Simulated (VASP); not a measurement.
VASP ran on this input.

POSCAR:
```
TlCl
1
    3.7676644755     0.0000000000     0.0000000000
    0.0000000000     3.7676644755     0.0000000000
    0.0000000000     0.0000000000     3.7676644755
Tl Cl
1 1
Direct
  0.0000000000   0.0000000000   0.0000000000
  0.5000000000   0.5000000000   0.5530832831
```

### KPOINTS
```
Automatic mesh
0
Gamma
6 6 6
0 0 0
```

INCAR:
```
SYSTEM = TlCl
PREC = Accurate; ENCUT = 480; LREAL = .False.
LASPH = .True.
EDIFF = 1E-7; NELM = 100; ALGO = Normal
LMAXMIX = 4
ISMEAR = 0; SIGMA = 0.05
GGA = PS
ISIF = 2
LWAVE = .False.; LCHARG = .False.
```

POTCAR, in this order: Tl_d Cl (PBE.64 set). Program: vasp_std.

Problem. Translate this PBEsol calculation to Quantum ESPRESSO's pw.x.

Solution. One equivalent input (not run):
```
&CONTROL
  calculation = 'scf'
  pseudo_dir = './pseudo'
  outdir = './out'
  tprnfor = .true.
  tstress = .true.
/
&SYSTEM
  ibrav = 0
  nat = 2
  ntyp = 2
  ecutwfc = 62
  occupations = 'smearing'
  smearing = 'gaussian'
  degauss = 0.003675
  input_dft = 'pbesol'
/
&ELECTRONS
  conv_thr = 7.3e-09
  electron_maxstep = 100
/
ATOMIC_SPECIES
  Tl 204.380 Tl.upf
  Cl 35.450 Cl.upf
CELL_PARAMETERS angstrom
     3.7676645    0.0000000    0.0000000
     0.0000000    3.7676645    0.0000000
     0.0000000    0.0000000    3.7676645
ATOMIC_POSITIONS crystal
  Tl   0.0000000  0.0000000  0.0000000
  Cl   0.5000000  0.5000000  0.5530833
K_POINTS automatic
  6 6 6 0 0 0
```
Limits of the translation: the potentials are each code's own (VASP's PAW set, PseudoDojo norm-conserving files in pw.x), so ENCUT and ecutwfc are chosen apart and not converted; conv_thr bounds pw.x's estimated SCF error, while EDIFF bounds the energy change between steps.

The compound is TlCl in the CsCl type structure. This cell was strained or had an atom moved on purpose.
